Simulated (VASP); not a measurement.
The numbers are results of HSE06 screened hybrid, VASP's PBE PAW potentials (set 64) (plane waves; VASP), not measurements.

Input for VASP

**INCAR**
```
SYSTEM = NSi63
PREC = Normal
ENCUT = 400
EDIFF = 1E-5
NELM = 50
ALGO = Normal
LREAL = Auto
LASPH = .TRUE.
ISMEAR = 0
SIGMA = 0.05
GGA = PE
LWAVE = .FALSE.
LCHARG = .FALSE.
NELMIN = 4
ISYM = 0
NELECT = 258.0
HFSCREEN = 0.2
AEXX = 0.25
LHFCALC = .TRUE.
PRECFOCK = Fast
ISIF = 0
```

### KPOINTS
```
Automatic mesh
0
Gamma
1 1 1
0 0 0
```

File POSCAR:
```
NSi63
10.9370750
  0.9999999726   0.0000000000   0.0000000000
  0.0000000000   0.9999999726   0.0000000000
  0.0000000000   0.0000000000   0.9999999726
Si N
63 1
Direct
  0.4999801614   0.9998576495   0.9997657167
  0.6243327218   0.1278611549   0.1279226929
  0.7493934093   0.2503802347   0.0005554207
  0.8717083124   0.3754926989   0.1280368052
  0.7493630050   0.0004517420   0.2504561089
  0.8716111867   0.1280427939   0.3755519016
  0.9999993389   0.0000001107   0.0000074366
  0.1250894200   0.1250060868   0.1251098368
  0.2504219808   0.2503370880   0.9991595579
  0.3749336448   0.3748415681   0.1259590913
  0.4999948552   0.4998611963   0.9998427338
  0.6249163366   0.6247666626   0.1263991814
  0.7495295040   0.7494244181   0.9994663901
  0.8749355426   0.8748868315   0.1250698719
  0.2503618757   0.9989289457   0.2503675430
  0.3748686332   0.1257884192   0.3748129705
  0.5006887890   0.2563433355   0.2564523911
  0.6078152980   0.3912382649   0.3915139914
  0.7429984706   0.4985818960   0.2568247078
  0.8735167611   0.6246717459   0.3749255594
  0.5000165426   0.9998527825   0.4999562575
  0.6250461388   0.1260034554   0.6249996560
  0.7429612139   0.2566641892   0.4989271658
  0.8736219320   0.3748655177   0.6248185342
  0.7496165785   0.9991375452   0.7495317525
  0.8749182576   0.1250007070   0.8749076191
  0.9998482890   0.4999423754   0.9997864293
  0.1278831079   0.6243116573   0.1277523545
  0.2504933777   0.7492705160   0.0003924212
  0.3755140896   0.8716913991   0.1278585449
  0.9991518800   0.2503468467   0.2504431893
  0.1260248580   0.3748114388   0.3749532686
  0.2562467943   0.5006980803   0.2562270881
  0.3910805631   0.6079850346   0.3910752546
  0.4986606340   0.7430631606   0.2566102053
  0.6247901036   0.8733277728   0.3750178697
  0.9997886335   0.9999838431   0.4999071133
  0.1280272182   0.1278257532   0.6243491720
  0.2565370973   0.2562963038   0.5006948925
  0.3916659380   0.3911002653   0.6077868968
  0.6086898893   0.6082368119   0.6083308592
  0.7434617472   0.7432218533   0.5010891689
  0.8720919275   0.8718171772   0.6244665723
  0.2505233877   0.0003806807   0.7493814676
  0.3755736446   0.1279618818   0.8716920483
  0.4989544149   0.2565443284   0.7430154053
  0.6248557899   0.3749138890   0.8735517476
  0.7433994206   0.5009574576   0.7433100401
  0.8719096292   0.6244308505   0.8719183681
  0.0005343049   0.7493163658   0.2503979999
  0.1278709849   0.8717251031   0.3755483024
  0.9999476625   0.4998750697   0.4999763567
  0.1264836979   0.6246950106   0.6249516443
  0.2566167218   0.7430540253   0.4986688651
  0.3751372302   0.8732502380   0.6247758021
  0.0006050864   0.2503323572   0.7493776133
  0.1280932359   0.3754885534   0.8716611793
  0.2569396140   0.4984868444   0.7428988887
  0.3750726804   0.6246803458   0.8732888072
  0.5013488371   0.7431099859   0.7431845159
  0.6245222965   0.8717336058   0.8719177981
  0.9994924160   0.7493752457   0.7495229990
  0.1250632757   0.8748761442   0.8749358904
  0.4997156103   0.4996166877   0.4995570664
```

POTCAR, in this order: Si N (PBE.64 set). Program: vasp_gam. Read from the step before: WAVECAR.

The resulting files:

### OSZICAR
```
       N       E                     dE             d eps       ncg     rms          rms(c)
DAV:   1    -0.393397658955E+03   -0.39340E+03   -0.12730E+01   324   0.806E+00    0.190E+01
DAV:   2    -0.393496801271E+03   -0.99142E-01   -0.34646E-01   358   0.126E+00    0.125E+01
DAV:   3    -0.393483005354E+03    0.13796E-01   -0.12759E-02   358   0.221E-01    0.742E+00
DAV:   4    -0.393476299550E+03    0.67058E-02   -0.38843E-03   366   0.128E-01    0.427E+00
DAV:   5    -0.393474192865E+03    0.21067E-02   -0.16153E-03   352   0.739E-02    0.244E+00
DAV:   6    -0.393473365662E+03    0.82720E-03   -0.28749E-04   358   0.417E-02    0.139E+00
DAV:   7    -0.393473134753E+03    0.23091E-03   -0.30645E-04   342   0.320E-02    0.783E-01
DAV:   8    -0.393473053563E+03    0.81190E-04   -0.25148E-05   230   0.138E-02    0.453E-01
DAV:   9    -0.393473030805E+03    0.22759E-04   -0.37032E-05   278   0.120E-02    0.250E-01
DAV:  10    -0.393473027496E+03    0.33089E-05   -0.95593E-06   222   0.621E-03
   1 F= -.39347303E+03 E0= -.39347303E+03  d E =-.194196E-11
```

**OUTCAR**
```
------------------------ aborting loop because EDIFF is reached ----------------------------------------
  volume of cell :     1308.29
      direct lattice vectors                 reciprocal lattice vectors
    10.937074700  0.000000000  0.000000000     0.091432127  0.000000000  0.000000000
     0.000000000 10.937074700  0.000000000     0.000000000  0.091432127  0.000000000
     0.000000000  0.000000000 10.937074700     0.000000000  0.000000000  0.091432127
 POSITION                                       TOTAL-FORCE (eV/Angst)
 -----------------------------------------------------------------------------------
      5.46832     10.93552     10.93451        -0.003523     -0.005301      0.000332
      6.82837      1.39843      1.39910         0.003364     -0.002521     -0.001303
      8.19617      2.73843      0.00607         0.010212     -0.008929     -0.010542
      9.53394      4.10679      1.40035         0.011452     -0.010643     -0.012654
      8.19584      0.00494      2.73926         0.004897     -0.010795     -0.004869
      9.53288      1.40041      4.10744         0.003277     -0.007855     -0.009483
     10.93707      0.00000      0.00008         0.002046     -0.002982      0.000997
      1.36811      1.36720      1.36834        -0.005486     -0.002875     -0.005682
      2.73888      2.73796     10.92788        -0.010427     -0.012292      0.005236
      4.10068      4.09967      1.37762         0.007798      0.012317      0.009793
      5.46848      5.46702     10.93535        -0.000085      0.003231     -0.002543
      6.83476      6.83312      1.38244        -0.014684     -0.007660     -0.007924
      8.19766      8.19651     10.93124         0.005502      0.003544      0.008809
      9.56924      9.56870      1.36790         0.001064      0.004208     -0.000290
      2.73823     10.92536      2.73829        -0.009626      0.011067     -0.012311
      4.09997      1.37576      4.09936         0.012902      0.015331      0.014312
      5.47607      2.80365      2.80484        -0.033123     -0.002634     -0.000135
      6.64772      4.27900      4.28202        -0.021513      0.043173      0.035934
      8.12623      5.45303      2.80891        -0.000025      0.047288     -0.003445
      9.55372      6.83208      4.10059         0.005936     -0.003600      0.017213
      5.46872     10.93546      5.46806         0.000101     -0.019556     -0.004055
      6.83618      1.37811      6.83567        -0.015109      0.008147     -0.014053
      8.12582      2.80716      5.45680         0.008483     -0.006871      0.038407
      9.55487      4.09993      6.83369        -0.003700      0.014998     -0.005759
      8.19861     10.92764      8.19768         0.008395      0.008554      0.009210
      9.56905      1.36714      9.56893         0.002226      0.000769      0.001433
     10.93542      5.46791     10.93474        -0.001078     -0.010850     -0.001560
      1.39867      6.82814      1.39724        -0.002493      0.006604      0.003108
      2.73966      8.19483      0.00429        -0.005284      0.006514     -0.010409
      4.10703      9.53375      1.39840        -0.005253      0.002125     -0.010025
     10.92780      2.73806      2.73912         0.004299     -0.009507     -0.010851
      1.37834      4.09934      4.10089         0.009683      0.014227      0.005812
      2.80259      5.47617      2.80237         0.006116     -0.042993      0.005375
      4.27728      6.64958      4.27722         0.046329     -0.024079      0.042739
      5.45389      8.12694      2.80656         0.047949     -0.004681     -0.000302
      6.83338      9.55165      4.10160        -0.004522      0.008237      0.010407
     10.93476     10.93690      5.46752         0.001684     -0.003065     -0.004316
      1.40024      1.39804      6.82855        -0.002261     -0.002864      0.003262
      2.80577      2.80313      5.47614        -0.001616     -0.002158     -0.034469
      4.28368      4.27749      6.64741         0.028659      0.045692     -0.024141
      6.65729      6.65233      6.65336        -0.044152     -0.031305     -0.031849
      8.13130      8.12867      5.48045        -0.007544     -0.006589     -0.046571
      9.53813      9.53513      6.82984        -0.001757     -0.004425      0.002569
      2.73999      0.00416      8.19604        -0.004099     -0.011017      0.003015
      4.10768      1.39953      9.53376        -0.011085     -0.007061      0.001095
      5.45710      2.80584      8.12641         0.040417     -0.003283      0.006918
      6.83409      4.10046      9.55410        -0.004823      0.012703     -0.007350
      8.13061      5.47901      8.12964        -0.002058     -0.041949     -0.002894
      9.53614      6.82945      9.53624        -0.001793      0.006855     -0.001521
      0.00584      8.19533      2.73862        -0.009814      0.003077     -0.007586
      1.39853      9.53412      4.10740        -0.006934      0.002282     -0.008407
     10.93650      5.46717      5.46828        -0.004042     -0.001802      0.000035
      1.38336      6.83234      6.83514        -0.010039     -0.003240     -0.017015
      2.80664      8.12684      5.45398         0.001696     -0.004377      0.049758
      4.10290      9.55080      6.83322         0.006964      0.015490     -0.008204
      0.00662      2.73790      8.19600        -0.007678     -0.007233      0.008407
      1.40097      4.10675      9.53342        -0.011218     -0.011383      0.009420
      2.81017      5.45199      8.12514        -0.002538      0.047691      0.005426
      4.10220      6.83218      9.55122         0.015499     -0.008430      0.009091
      5.48329      8.12745      8.12826        -0.050963     -0.006169     -0.003214
      6.83045      9.53422      9.53623         0.004709      0.003188      0.005489
     10.93152      8.19597      8.19759         0.010542      0.005338      0.004915
      1.36783      9.56859      9.56924         0.001192      0.002364     -0.000444
      5.46543      5.46435      5.46369         0.006947     -0.002042      0.007658
 -----------------------------------------------------------------------------------
    total drift:                               -0.032481     -0.059081     -0.025642
  FREE ENERGIE OF THE ION-ELECTRON SYSTEM (eV)
  ---------------------------------------------------
  free  energy   TOTEN  =      -393.4730274957 eV

  energy  without entropy=     -393.4730274957  energy(sigma->0) =     -393.47302750

  exchange ACFDT corr.  =         0.00000000  see jH, gK, PRB 81, 115126
```
(Selected blocks of OUTCAR.)

The cell is charged, with a uniform compensating background. The supercell is sampled at Γ alone, which is coarse: total energies, pressure and levels can be off, energies of defects by several tenths of an eV.

The cell is a supercell with a defect, built from Si (diamond): N_Si, charge -1. The cell's shape comes from a PBE relaxation. The run is not spin-polarised, so no state with unpaired spins was tried.
